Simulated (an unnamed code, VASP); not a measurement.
# GeS (honeycomb GeS, 1 layer): VASP beside the unnamed code, part 2 of 2

One calculation is typed for both programs; each brings its own data sets. How far apart do they land? Of the first pair: The structure shown is the start of the unnamed-code relaxation below; VASP solves that cell, so the two are compared at the walk's first step.

VASP 6.6.1 and the unnamed code.

So far: The structure; the unnamed code: relaxation, PBE; VASP: single point, PBE, start cell, pair 1.

### Step 3. VASP: single point, PBE, start cell, pair 1 (continued)

Level of this step: PBE; plane waves and PAW (S, Ge_d) (VASP).

Numbers of over 12 decimals in the logs are rounded to 6 here.

OUTCAR, selected parts (step 3):

```text
ion  position               nearest neighbor table
   1  0.667  0.333  0.458-   2 2.43   2 2.43   2 2.43
   2  0.333  0.667  0.542-   1 2.43   1 2.43   1 2.43

  LATTYP: Found a hexagonal cell.
 ALAT       =     3.4900000000
 C/A-ratio  =     4.6876790831

 Subroutine GETGRP returns: Found  6 space group operations
 (whereof  6 operations were pure point group operations)

The static configuration has the point symmetry C_3v.

 Found     19 irreducible k-points:

   k-points           NKPTS =     19   k-points in BZ     NKDIM =     19   number of bands    NBANDS=     16

   dimension x,y,z NGX =    24 NGY =   24 NGZ =  108
   dimension x,y,z NGXF=    48 NGYF=   48 NGZF=  216

   ENCUT  =  410.0 eV  30.13 Ry    5.49 a.u.   5.76  5.76 27.01*2*pi/ulx,y,z

   NELECT =      20.0000    total number of electrons

 k-points in reciprocal lattice and weights: Automatic mesh
   0.00000000  0.00000000  0.00000000       0.007
   0.08333333  0.00000000  0.00000000       0.042
   0.16666667  0.00000000  0.00000000       0.042
   0.25000000  0.00000000  0.00000000       0.042
   0.33333333  0.00000000  0.00000000       0.042
   0.41666667  0.00000000  0.00000000       0.042
   0.50000000  0.00000000  0.00000000       0.021
   0.08333333  0.08333333  0.00000000       0.042
   0.16666667  0.08333333  0.00000000       0.083
[...]
0.33333333  0.25000000  0.00000000       0.083
   0.33333333  0.33333333  0.00000000       0.014

 dipolmoment           0.000000      0.000000     -0.042304 electrons x Angstroem

 average (electrostatic) potential at core
       1 -94.4032       2 -81.8686

 E-fermi :  -2.4494

 k-point     1 :       0.0000    0.0000    0.0000
  band No.  band energies     occupation
    ...
      6     -17.1755      2.00000
      7      -9.8965      2.00000
      8      -4.0889      2.00000
      9      -4.0889      2.00000
     10      -4.0040      2.00000
     11      -0.6595      0.00000
     12       1.4994      0.00000
     13       1.4994      0.00000
     14       1.8339      0.00000
     15       2.3704      0.00000
    ...

 k-point     2 :       0.0833    0.0000    0.0000
  band No.  band energies     occupation
    ...
      6     -17.0938      2.00000
      7      -9.8621      2.00000
      8      -4.6877      2.00000
      9      -4.2129      2.00000
     10      -3.9094      2.00000
     11      -0.3088      0.00000
     12       1.2526      0.00000
     13       1.6197      0.00000
     14       1.9760      0.00000
     15       2.5010      0.00000
    ...

 k-point     3 :       0.1667    0.0000    0.0000
  band No.  band energies     occupation
    ...
      6     -16.8551      2.00000
      7      -9.8000      2.00000
      8      -5.7409      2.00000
      9      -4.5179      2.00000
     10      -3.8002      2.00000
     11      -0.2959      0.00000
     12       1.2498      0.00000
     13       1.8573      0.00000
     14       2.3732      0.00000
     15       2.8196      0.00000
    ...

  Total       -0.1130463     -0.1130463     -0.1284696      0.0000000     -0.0000000     -0.0000000
  in kB       -1.0495477     -1.0495479     -1.1927405      0.0000000     -0.0000000     -0.0000000
  external PRESSURE =      -1.0972787 kB  Pullay stress =       0.0000000 kB

  energy-cutoff  :      410.00
  volume of cell :      172.57
      direct lattice vectors                 reciprocal lattice vectors
     3.490000000  0.000000000  0.000000000     0.286532951  0.165429858  0.000000000
    -1.745000000  3.022429000  0.000000000     0.000000000  0.330859716  0.000000000
     0.000000000  0.000000000 16.360000000     0.000000000  0.000000000  0.061124694

 POSITION                                       TOTAL-FORCE (eV/Angst)
 -----------------------------------------------------------------------------------
      1.74500      1.00748      7.50000        -0.000000      0.000000      0.048468
      0.00000      2.01495      8.86000         0.000000      0.000000     -0.048468
 -----------------------------------------------------------------------------------
    total drift:                                0.000000      0.000358      0.000137

  FREE ENERGIE OF THE ION-ELECTRON SYSTEM (eV)
  ---------------------------------------------------
  free  energy   TOTEN  =        -9.0563593658 eV

  energy  without entropy=       -9.0563593658  energy(sigma->0) =       -9.05635937

 vacuum level on the upper side and lower side of the slab         2.100         2.825

 total charge
# of ion       s       p       d       tot
------------------------------------------
    1        1.364   2.312   0.000   3.675
    2        1.281   0.877  10.031  12.189
--------------------------------------------------
tot          2.645   3.188  10.031  15.864

[... 3 further parts left out ...]
```

### Step 4. Differences

Known differences besides the potentials themselves: the cutoff is 420 eV in the unnamed code and 410 eV in VASP. Total energies have different zeros and are not compared.

Forces (eV/Å; atoms numbered as in POSCAR):

```
atom       unnamed x, y, z          VASP x, y, z
  S1   0.000, 0.000, 0.059   0.000, 0.000, 0.048
 Ge2  0.000, 0.000, -0.059  0.000, 0.000, -0.048
```

The forces differ by 5.9 meV/Å r.m.s., which is 21.1 % of the r.m.s. force of 0.028 eV/Å (both taken over all components). Where the cell holds vacuum, a pressure given here is an average over it and none of the material.

### Step 5. The unnamed code: relaxation, PBE

This run makes the geometry at which the two programs are then compared.

The structure compared here is the end of the unnamed-code relaxation.

This is the run of step 2 again, met here at its other cell.

### Step 6. VASP: single point, PBE, cell relaxed in part, pair 2

The same cell, functional, mesh and smearing now go to VASP, with its own data sets.

INCAR

```
SYSTEM = GeS
PREC = Accurate
ENCUT = 500
EDIFF = 1E-06
NELM = 120
ISMEAR = -1
SIGMA = 0.05
LREAL = .FALSE.
ALGO = Normal
GGA = PE
NBANDS = 16
LORBIT = 11
LWAVE = .FALSE.
LCHARG = .FALSE.
ISIF = 2
LDIPOL = .TRUE.
IDIPOL = 3
DIPOL = 0.5 0.5 0.5
LVHAR = .TRUE.
LASPH = .TRUE.
GGA_COMPAT = .FALSE.
EFERMI = MIDGAP
NELMDL = -8
```

POSCAR

```
GeS
1.0
    3.4905688041      0.0000000000      0.0000000000
   -1.7452844020      3.0229212580      0.0000000000
    0.0000000000      0.0000000000     16.3600000000
S Ge
1 1
Direct
    0.6666666667      0.3333333333      0.4585913745
    0.3333333334      0.6666666666      0.5414086255
```

KPOINTS

```
Automatic mesh
0
Gamma
12 12 1
0 0 0
```

PAW data sets: S and Ge_d (PBE family, release 64).

Started as:

```console
$ mpirun -np 1 vasp_std
```

Log:

```text
[... set-up lines as in an earlier step ...]
 entering main loop
       N       E                     dE             d eps       ncg     rms          rms(c)
DAV:   1     0.132774124859E+03    0.13277E+03   -0.93749E+03   608   0.133E+03
DAV:   2     0.967965439492E+01   -0.12309E+03   -0.11871E+03   736   0.297E+02
DAV:   3    -0.875804747061E+01   -0.18438E+02   -0.18379E+02   856   0.110E+02
DAV:   4    -0.926232185663E+01   -0.50427E+00   -0.50404E+00   720   0.213E+01
[...]
DAV:  22    -0.905697845169E+01   -0.44511E-05   -0.22987E-07   552   0.122E-03    0.118E-03
DAV:  23    -0.905698051035E+01   -0.20587E-05   -0.14711E-07   536   0.862E-04    0.337E-04
DAV:  24    -0.905698103848E+01   -0.52812E-06   -0.22179E-08   616   0.518E-04
   1 F= -.90569810E+01 E0= -.90569810E+01  d E =-.769162E-11
```

From OUTCAR (step 6):

```text
  Total       -0.0494770     -0.0494770     -0.0110151     -0.0000000      0.0000000      0.0000000
  in kB       -0.4592061     -0.4592061     -0.1022336     -0.0000000      0.0000000      0.0000000
  external PRESSURE =      -0.3402153 kB  Pullay stress =       0.0000000 kB

 POSITION                                       TOTAL-FORCE (eV/Angst)
 -----------------------------------------------------------------------------------
      1.74528      1.00764      7.50255        -0.000000     -0.000000     -0.007943
      0.00000      2.01528      8.85745         0.000000      0.000000      0.007943
 -----------------------------------------------------------------------------------
    total drift:                               -0.000001      0.000000      0.000024

  FREE ENERGIE OF THE ION-ELECTRON SYSTEM (eV)
  ---------------------------------------------------
  free  energy   TOTEN  =        -9.0569810385 eV

  energy  without entropy=       -9.0569810385  energy(sigma->0) =       -9.05698104

[... 1 part as in an earlier step ...]

[... 2 further parts left out ...]
[key lines of the parts left out:]
E-fermi :  -2.4470
```

### Step 7. Differences

What differs besides the data sets and the points named for the pairs above, as far as they apply: the cutoff is 420 eV in the unnamed code and 500 eV in VASP; the unnamed code's pressure holds a Pulay correction, VASP's none. Total energies have different zeros and are not compared.

The two programs side by side:

| quantity | unnamed code | VASP | difference |
| --- | --- | --- | --- |
| pressure (GPa) | -0.01 | -0.03 | +0.03 |
| gap on the k mesh (eV) | 2.519 | 2.523 | -0.003 |

The largest component of a force difference here is 10 meV/Å. A gap on the mesh is an upper bound, since the band edges may lie between its points. Where the cell holds vacuum, a pressure given here is an average over it and none of the material.

### Step 8. What came out

* r.m.s. force difference (single point, PBE, start cell, pair 1): 5.9 meV/Å
* difference in gap on the k mesh (single point, PBE, cell relaxed in part, pair 2): -0.0032 eV

What this shows: The r.m.s. force difference is 5.9 meV/Å (single point, PBE, start cell, pair 1), within the 12 meV/Å picked in this series as the mark of a large difference. Such differences can come from data sets, numerical settings and the points named under the comparisons, not from the functional's error against experiment.

[Lines on the potential files, build, host, timing and source positions are cut from VASP's logs without a mark.]

[Logs are printed without paths, hosts, clocks, repeated set-up lines and the standing remarks that a program may print on its own settings, such as how far it seeks lower states.]

[Hosts, paths, dates, database ids (printed as entryN), source tags and the programs' standing remarks are cut or masked in the printed files.]

[VASP runs that did not converge can be left out without a line of their own.]
